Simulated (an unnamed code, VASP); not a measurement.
## TiW (Ti-W-W-Ti stack, (111) layers) in two plane-wave programs

One calculation is typed for both programs; each brings its own data sets. How far apart do they land? The cell is taken from a series of runs on this material, whose earlier steps may have relaxed, scaled, displaced or heated it; both programs get it as it stands.

Method: plane waves, with VASP 6.6.1 beside it; PBEsol, in the unnamed code.

### Step 1. Set-up

The cell holds 4 atoms: 2 Ti and 2 W. Its edges and angles: a = 2.761 Å, b = 2.761 Å, c = 37.592 Å, α = 90.0°, β = 90.0°, γ = 120.0°. It derives from TiW. Vacuum lies along c.

### Step 2. The unnamed code: zone-centre phonons, PBEsol

The unnamed code runs on its PAW soft_1 files.

Second derivatives magnify differences that forces hide, and they need a tight electronic threshold.

Input file input.yaml:

```yaml
crystal:
  lattice:
    - [2.760506724, 0.0, 0.0]
    - [-1.380253362, 2.3906689503, 0.0]
    - [0.0, 0.0, 37.5918017562]
  atoms:
    - { symbol: Ti, position: [0.0, 0.0, 0.1419822621] }
    - { symbol: W, position: [0.3333333333, 0.6666666667, 0.2058158707] }
    - { symbol: W, position: [0.6666666667, 0.3333333333, 0.2702427156] }
    - { symbol: Ti, position: [0.0, 0.0, 0.3340763242] }
  periodic: [true, true, false]
kpoints:
  mp_grid: { grid: [6, 6, 1] }
hamiltonian:
  xc: pbesol
  pseudopotentials: { kind: paw, paw: { folder: soft_1 }, xc_functional: pbe }
scf:
  occupations: { method: methfessel_paxton, width: 0.2 }
output:
  eigenvalues: true
phonons:
  method: dfpt
  qmesh: [2, 2, 1]
  temperatures: { t_max: 1000, t_step: 50 }
  qpath:
    path:
      - [0.0, 0.0, 0.0]
      - [0.5, 0.0, 0.0]
      - [0.33333333, 0.33333333, 0.0]
      - [0.0, 0.0, 0.0]
    npoints: 10
```

Command:

```bash
$ dft run input.yaml --threads 4 --pin off --max-ram 12288MiB --backend cpu --events-out ev --progress --plain --runs-dir out
```

Numbers of over 12 decimals in the logs are rounded to 6 here.

The program printed:

```text
Warning: crystal.symmetry: narrowed to the stabiliser of the run's FFT grids — unitary ops 12 → 6. A phonons.method: dfpt run fills in the rows of the dynamical matrix that it does not solve by its symmetry operations, which is exact only for operations that map its FFT grids onto themselves: filled in by any other, the frequencies could depend on the order in which like atoms are typed, or, by more than the grids' own error, on where the crystal sits among the grids' points. Excluded: 6 operations. The run can therefore solve more perturbations, solve them on more k-points, or both, and cost more. [rest of the remark cut]
Engine: dft, aarch64-unknown-linux-gnu
Pseudopotentials: kind: paw
Pseudopotential: Ti, paw, valence charge 12, recommended cutoff 420 eV (normal), soft_1/Ti.paw
Pseudopotential: W, paw, valence charge 14, recommended cutoff 420 eV (normal), soft_1/W.paw
Functional definition: PBEsol
  exchange = pbesol_x
  correlation = pbesol_c
Crystal: 4 atoms, lattice volume = 248.086 Å³
Basis set: ecut = 420 eV, 4859 PW (Γ), exchange–correlation on 40×40×512 points (8 copies of the dense FFT grid, shifted against one another)
Bands: 32, of which v1, the nominal top of the filled ones, is band 26 counted from 1 (25 counted from 0)
Symmetry: 12 space group operations
k-points: 7 of 36 (irreducible under 6 space group operations, time reversal used)
Non-local potential: Ti, projectors of the file, l = 0: 3, l = 1: 2, l = 2: 3, l = 3: 1
Non-local potential: W, projectors of the file, l = 0: 3, l = 1: 2, l = 2: 2, l = 3: 1
PAW form: soft (Blöchl's): semilocal exchange-correlation on the pseudo side does not see the compensation charge
PAW frozen core: Ti, regenerated for the run's functional, and the local potential with it (the file was generated under x = pbe(κ = 0.804, μ = 0.219515), c = pbe(β = 0.066725))
PAW frozen core: W, regenerated for the run's functional, and the local potential with it (the file was generated under x = pbe(κ = 0.804, μ = 0.219515), c = pbe(β = 0.066725))
PAW one-centre angular grid: Ti, 590 points (default); XC on 64 Gauss nodes
PAW one-centre angular grid: W, 590 points (default); XC on 64 Gauss nodes
Initial density: superposition of atomic densities (neutral atoms: chi_scale 0, normalization atom)
Initial wavefunctions: pseudopotential atomic-orbital guess
Functional: x = pbesol(κ = 0.804, μ = 0.123457), c = pbesol(β = 0.046)
SCF iter   1: F=—  HF=-25462.246388 eV  |F-HF|=—  |Δ(HF+E_count)|=         —  Δρ=3.30e-2  dr2=1.49e1  ethr=3.10e-3  ⟨swp⟩=14.4  Hψ=3561  notcnv=0
automatic band count: the SCF goes on with 38 bands, as 32 were too few: they end inside the smearing window of the response
preconditioner: auto → LDOS  [metal: Δε(μ)=0.095 eV  Ē_g=5.154 eV  σ=0.200 eV  W_gap=0.36  n_scr=24 (ndim 8)  ℏωp=10.5 eV  f_vac=0.677  D(μ)=4.57/eV (n_scr^D=20)  β→1.0]
SCF iter   2: F=—  HF=-25463.218423 eV  |F-HF|=—  |Δ(HF+E_count)|=   9.72e-1  S|Δr|=    0.00e0  Δρ=3.38e-2  dr2=5.70e1  ethr=3.10e-3  ⟨swp⟩=6.1  Hψ=881  notcnv=0  defer=18  recentre
SCF iter   3: F=—  HF=-25460.187697 eV  |F-HF|=—  |Δ(HF+E_count)|=    3.03e0  S|Δr|=    0.00e0  Δρ=1.12e-2  dr2=2.17e0  ethr=3.10e-3  ⟨swp⟩=5.4  Hψ=841  notcnv=0  defer=17
SCF iter   4: F=—  HF=-25459.961062 eV  |F-HF|=—  |Δ(HF+E_count)|=   2.27e-1  S|Δr|=    0.00e0  Δρ=3.69e-3  dr2=2.58e-1  ethr=3.10e-3  ⟨swp⟩=2.9  Hψ=448  notcnv=0  defer=17
SCF iter   5: F=—  HF=-25459.956900 eV  |F-HF|=—  |Δ(HF+E_count)|=   4.16e-3  S|Δr|=    0.00e0  Δρ=1.49e-3  dr2=5.85e-2  ethr=4.96e-4  ⟨swp⟩=2.6  Hψ=381  notcnv=0  defer=17
SCF iter   6: F=—  HF=-25459.953188 eV  |F-HF|=—  |Δ(HF+E_count)|=   3.71e-3  S|Δr|=    0.00e0  Δρ=5.73e-4  dr2=2.07e-3  ethr=1.12e-4  ⟨swp⟩=2.6  Hψ=376  notcnv=0  defer=17
SCF iter   7: F=—  HF=-25459.953322 eV  |F-HF|=—  |Δ(HF+E_count)|=   1.34e-4  S|Δr|=    0.00e0  Δρ=1.42e-4  dr2=1.99e-4  ethr=3.99e-6  ⟨swp⟩=4.3  Hψ=577  notcnv=0  defer=17
SCF iter   8: F=—  HF=-25459.953330 eV  |F-HF|=—  |Δ(HF+E_count)|=   7.64e-6  S|Δr|=    0.00e0  Δρ=6.04e-5  dr2=9.22e-5  ethr=3.83e-7  ⟨swp⟩=3.1  Hψ=418  notcnv=0  defer=17
SCF iter   9: F=—  HF=-25459.953327 eV  |F-HF|=—  |Δ(HF+E_count)|=   2.80e-6  S|Δr|=    0.00e0  Δρ=3.04e-5  dr2=3.44e-5  ethr=1.77e-7  ⟨swp⟩=2.3  Hψ=333  notcnv=0  defer=17
SCF iter  10: F=—  HF=-25459.953322 eV  |F-HF|=—  |Δ(HF+E_count)|=   5.22e-6  S|Δr|=    0.00e0  Δρ=1.35e-5  dr2=1.17e-6  ethr=6.61e-8  ⟨swp⟩=2.6  Hψ=389  notcnv=0  defer=17
SCF iter  11: F=—  HF=-25459.953500 eV  |F-HF|=—  |Δ(HF+E_count)|=   1.78e-4  S|Δr|=    0.00e0  Δρ=3.72e-6  dr2=8.00e-8  ethr=2.25e-9  ⟨swp⟩=3.9  Hψ=560  notcnv=0  defer=17
SCF iter  12: F=—  HF=-25459.953500 eV  |F-HF|=—  |Δ(HF+E_count)|=   3.14e-8  S|Δr|=    0.00e0  Δρ=1.33e-6  dr2=5.96e-9  ethr=1.54e-10  ⟨swp⟩=4.3  Hψ=589  notcnv=0  defer=17
SCF iter  13: F=—  HF=-25459.953500 eV  |F-HF|=—  |Δ(HF+E_count)|=   5.87e-9  S|Δr|=    0.00e0  Δρ=4.32e-7  dr2=6.75e-10  ethr=1.15e-11  ⟨swp⟩=3.9  Hψ=564  notcnv=0  defer=17
SCF iter  14: F=—  HF=-25459.953500 eV  |F-HF|=—  |Δ(HF+E_count)|=   1.83e-9  S|Δr|=    0.00e0  Δρ=1.31e-7  dr2=7.22e-11  ethr=1.30e-12  ⟨swp⟩=4.0  Hψ=567  notcnv=0  defer=17
SCF iter  15: F=-25459.953500 eV  HF=-25459.953500 eV  |F-HF|=1.02e-10  |Δ(HF+E_count)|=   1.20e-9  S|Δr|=    0.00e0  Δρ=4.85e-8  dr2=6.99e-12  ethr=1.00e-12  ⟨swp⟩=24.6  Hψ=2355  notcnv=0
SCF 1 converged in 15 iterations: F = -25459.953500 eV  dr2 = 6.99e-12
  greatest PAW one-centre occupation: 0.999 electrons in one spin orbital (limit 2), on the W atom at site 2 (counted from 0), in its partial waves of l = 0
phonons: the bands overlap, so this run is a metal and interpolates without the dipole-dipole term. If the crystal is really an insulator or semiconductor, its LO-TO splitting is missing
NSCF: frozen V_eff on 7 k-points
NSCF: frozen V_eff on 13 k-points
DFPT response loops at q = (0, 0, 0) (fractional): preconditioner auto → none (partly filled bands, converged f_vac=0.687); β = 0.50; Broyden in place of MSR1
NSCF: frozen V_eff on 26 k-points
DFPT response loops at q = (0, -0.5, 0) (fractional): mixed as the last ones told, above
SCF converged after 15 iterations
Stability not checked: this state was not tested for a lower state beside it, because cold or Methfessel-Paxton smearing, or corrected tetrahedra, fill the levels in a way that the test cannot read (fill_not_monotonic; see scf.lower_state_search)
Free energy (F): -25459.953500 eV
Harris-Foulkes:  -25459.953500 eV  (|F-HF|=1.02e-10)
Internal energy: -25459.959584 eV  (E = F + TS)
E sigma→0 (E₀):  -25459.955021 eV
Entropy (-TS):   0.006085 eV (1.521 meV/atom)
Fermi energy:    -4.459420 eV
--- Per-component energies (eV) ---
  E_band       = -1649.610536
  E_kinetic    = 1409.248176
  E_local      = -238150.442906  (includes V_loc(G=0)·N_el)
  E_nonlocal   = 80.657803
  E_hartree    = 118220.246740
  E_xc         = -760.916091
  E_vxc        = -750.344121  (∫ρ·V_xc dr)
  E_paw        = -18938.718260  (= ΣΔE_a)
  E_vpaw       = -679.223216  (= ΣTr[D̂ρ^β])
  E_aug_tail   = 0.000151  (compensation charges beyond the density's cutoff)
  E_ewald      = 112679.242319
  E_core_change = 0.722485  (= ΣΔE_core)
  E_smearing   = 0.006085  (= −TS)
  E_closure    = -0.000000  (closes the sum)
  Σ components = -25459.953500   (vs F -25459.953500, Δ=0.00e0)
--- Band table (eV; the first three rows and the last of 7) ---
  k-point 0: bands = [... 22 lower, -5.0306, -5.0306, -4.7846, -4.7846, -4.7822, -4.7267, -4.4814, -3.5956, ... 8 higher]
  k-point 1: bands = [... 22 lower, -5.9417, -5.4204, -5.0198, -4.4080, -4.3730, -4.1618, -3.9998, -3.8922, ... 8 higher]
  k-point 2: bands = [... 22 lower, -5.7387, -5.4274, -4.8856, -4.5981, -4.2288, -3.9734, -3.9298, -2.7783, ... 8 higher]
  k-point 6: bands = [... 22 lower, -6.3270, -5.1653, -5.1653, -4.4183, -4.4183, -4.3303, -4.3303, -3.4937, ... 8 higher]
  ° read free of the cell's end (the report's vacuum.weakly_bound_levels)
--- Phonons (Γ-DFPT): 8 representative perturbations + reference (Σ response iterations 40) ---
  ASR residual: 8.573e-5 → 0.000e0 eV/Å²; symmetrization residual: 2.902e-5 eV/Å²
  The last average, over the group as it would stand without the narrowing to the FFT grids, took up to 2.508e-5 eV/Å² of the zone centre's force constants
  ASR residual per site (eV/Å²): 1.42e-5 5.70e-5 8.57e-5 6.36e-5
  Γ frequencies (cm⁻¹): -93.37 -93.37 -53.85 -53.85 -31.22 -31.22 0.00 0.00 0.00 129.10 213.64 231.62
--- Phonons (arbitrary-q DFPT): 2 irreducible q on the 2×2×1 mesh ---
  q = [0.0000, 0.0000, 0.0000] (star 1, of the zone-centre solve; hermiticity 3.82e-6, symmetrization 8.08e-13, taken by the last average 1.65e-6): -93.37 -93.37 -53.85 -53.85 -31.22 -31.22 -0.00 0.00 0.00 129.10 213.64 231.62
  q = [0.0000, -0.5000, 0.0000] (star 3, 12 solved perturbations on 13 of 36 k-point pairs; hermiticity 7.14e-6, symmetrization 1.23e-6, taken by the last average 9.10e-7): 65.81 71.91 77.99 83.33 119.70 130.96 132.59 144.87 194.42 201.62 215.86 238.25
  sum rule: each row above includes the acoustic sum rule's correction from the zone centre's row sums; it moved no ω² by more than (0.60 cm⁻¹)²
  mesh force constants: q→R imaginary residual 1.41e-17; ASR residual 8.573e-5 → 0.000e0 eV/Å²; symmetrization residual 1.421e-14 eV/Å²
  interpolated dispersion: 31 rows × 12 modes
  density of states and harmonic sums: on the 26×26×1 q-mesh, interpolated from the force constants of a 2×2×1 supercell (no non-analytic term)
  largest difference from the sums on the solved wave vectors: F 3.03e-1 eV, S 4.22e-4 and C_V 1.19e-4 eV/K
  zero-point energy: 0.091552 eV/cell   skipped modes (ω ≤ 0): 77, of them read as no rigid motion or as one in doubt: 74 (8.698e-1 modes/cell left out, lowest -93.37 cm⁻¹)   left out of the sums: 7.29e-2 of the cell's modes: C_V's classical limit lies that fraction below 3 k_B per atom; for a crystal, a wire or a layer, F and S can be off by more, and a phonons.interpolated_qmesh denser along its periods is the remedy for the sampling
```

It took 1.9 min on 4 threads of Arm Neoverse V1, shared host; peak memory 1.1 GiB.

[end of part 1 of 3]

[Lines on the potential files, build, host, timing and source positions are cut from VASP's logs without a mark.]

[Logs are printed without paths, hosts, clocks, repeated set-up lines and the standing remarks that a program may print on its own settings, such as how far it seeks lower states.]

[Hosts, paths, dates, database ids (printed as entryN), source tags and the programs' standing remarks are cut or masked in the printed files.]

[VASP runs that did not converge can be left out without a line of their own.]
